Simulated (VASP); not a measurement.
Output of a VASP run:

### OSZICAR
```
       N       E                     dE             d eps       ncg     rms          rms(c)
DAV:   1     0.832737389857E+02    0.83274E+02   -0.83195E+03  1848   0.133E+03
DAV:   2    -0.187407231173E+02   -0.10201E+03   -0.97863E+02  2107   0.323E+02
DAV:   3    -0.219438334463E+02   -0.32031E+01   -0.31383E+01  2338   0.514E+01
DAV:   4    -0.219910325188E+02   -0.47199E-01   -0.46835E-01  2157   0.591E+00
DAV:   5    -0.219919659977E+02   -0.93348E-03   -0.93120E-03  2376   0.603E-01    0.246E+01
DAV:   6    -0.183426135579E+02    0.36494E+01   -0.18424E+01  2021   0.333E+01    0.910E+00
DAV:   7    -0.182880612147E+02    0.54552E-01   -0.38375E-01  2044   0.554E+00    0.577E+00
DAV:   8    -0.182690732061E+02    0.18988E-01   -0.68427E-02  2006   0.254E+00    0.500E-01
DAV:   9    -0.182674936263E+02    0.15796E-02   -0.14215E-02  2084   0.763E-01    0.223E-01
DAV:  10    -0.182672564701E+02    0.23716E-03   -0.20989E-03  2091   0.407E-01    0.303E-02
DAV:  11    -0.182672463261E+02    0.10144E-04   -0.64993E-05  2165   0.877E-02    0.190E-02
DAV:  12    -0.182672437562E+02    0.25700E-05   -0.15031E-05  2146   0.404E-02    0.657E-03
DAV:  13    -0.182672435533E+02    0.20288E-06   -0.37409E-07  1008   0.823E-03
   1 F= -.18267244E+02 E0= -.18267074E+02  d E =-.182672E+02
       N       E                     dE             d eps       ncg     rms          rms(c)
DAV:   1    -0.184142254466E+02   -0.14698E+00   -0.59750E+00  1860   0.350E+01    0.441E+00
DAV:   2    -0.182772300713E+02    0.13700E+00   -0.22621E-01  1878   0.595E+00    0.159E+00
DAV:   3    -0.182452644123E+02    0.31966E-01   -0.64635E-02  1992   0.263E+00    0.326E-01
DAV:   4    -0.182429668793E+02    0.22975E-02   -0.72665E-03  2163   0.105E+00    0.218E-01
DAV:   5    -0.182431112898E+02   -0.14441E-03   -0.47338E-04  2224   0.220E-01    0.312E-02
DAV:   6    -0.182431028453E+02    0.84446E-05   -0.39972E-05  2085   0.487E-02    0.159E-02
DAV:   7    -0.182431028187E+02    0.26503E-07   -0.11029E-06  1370   0.117E-02
   2 F= -.18243103E+02 E0= -.18242945E+02  d E =0.241407E-01
       N       E                     dE             d eps       ncg     rms          rms(c)
DAV:   1    -0.183551519697E+02   -0.11205E+00   -0.28129E+00  1860   0.234E+01    0.310E+00
DAV:   2    -0.182899563661E+02    0.65196E-01   -0.99667E-02  1872   0.411E+00    0.113E+00
DAV:   3    -0.182734859900E+02    0.16470E-01   -0.34184E-02  1959   0.210E+00    0.179E-01
DAV:   4    -0.182728659552E+02    0.62003E-03   -0.21732E-03  2235   0.561E-01    0.166E-01
DAV:   5    -0.182729375243E+02   -0.71569E-04   -0.18122E-04  2169   0.131E-01    0.166E-02
DAV:   6    -0.182729383173E+02   -0.79298E-06   -0.74627E-06  2131   0.310E-02
   3 F= -.18272938E+02 E0= -.18272771E+02  d E =-.569476E-02
```

**OUTCAR**
```
------------------------ aborting loop because EDIFF is reached ----------------------------------------
  FORCE on cell =-STRESS in cart. coord.  units (eV):
  Direction    XX          YY          ZZ          XY          YZ          ZX
  --------------------------------------------------------------------------------------
  Total       -0.0091202     -0.0091202     -0.0091202     -0.0000000      0.0000000      0.0000000
  in kB       -0.6484126     -0.6484126     -0.6484126     -0.0000000      0.0000000      0.0000000
  external PRESSURE =      -0.6484126 kB  Pullay stress =       0.0000000 kB
  volume of cell :       22.54
      direct lattice vectors                 reciprocal lattice vectors
    -0.000000000  2.241874168  2.241874168    -0.223027682  0.223027682  0.223027682
     2.241874168 -0.000000000  2.241874168     0.223027682 -0.223027682  0.223027682
     2.241874168  2.241874168  0.000000000     0.223027682  0.223027682 -0.223027682
  FREE ENERGIE OF THE ION-ELECTRON SYSTEM (eV)
  ---------------------------------------------------
  free  energy   TOTEN  =       -18.2729383173 eV

  energy  without entropy=      -18.2724369182  energy(sigma->0) =      -18.27277118

 reached required accuracy - stopping structural energy minimisation
```
(Selected blocks of OUTCAR.)

### POSCAR
```
TaC
1
    0.0000000000     2.2300000000     2.2300000000
    2.2300000000     0.0000000000     2.2300000000
    2.2300000000     2.2300000000     0.0000000000
Ta C
1 1
Direct
  0.0000000000   0.0000000000   0.0000000000
  0.5000000000   0.5000000000   0.5000000000
```

**Question.** Write an INCAR and KPOINTS that could have produced this output.

**Answer.** Several could match; the one computed here: the input of the run itself, optB88-vdW, plane waves, VASP's PBE PAW potentials (set 64).

File KPOINTS:
```
Automatic mesh
0
Gamma
13 13 13
0 0 0
```

INCAR:
```
# general
SYSTEM    =  TaC
PREC      =  Accurate
ENCUT     =  520   # plane-wave cut-off (eV)
LREAL     =  .FALSE.
LASPH     =  .TRUE.

# electronic loop
EDIFF     =  1E-6   # SCF stop (eV)
NELM      =  100   # most electronic steps
ALGO      =  Normal   # blocked Davidson
LMAXMIX   =  6   # l cut-off of mixed one-centre charges

# smearing
ISMEAR    =  1
SIGMA     =  0.1   # width (eV)

# functional
GGA       =  BO
LUSE_VDW  =  .TRUE.
AGGAC     =  0.0
PARAM1    =  0.1833333333
PARAM2    =  0.22

# ions
IBRION    =  2   # conjugate gradients
NSW       =  60   # most ionic steps
ISIF      =  3
EDIFFG    =  -0.01

# output
LWAVE     =  .FALSE.
LCHARG    =  .FALSE.
```

POTCAR, in this order: Ta_pv C (PBE.64 set). Program: vasp_std.

The compound is TaC in the rock salt structure. This run relaxes it. Symmetry was kept, so distortions that lower it aren't found. The electron count is odd and the run is not spin-polarised, which forces a metal.
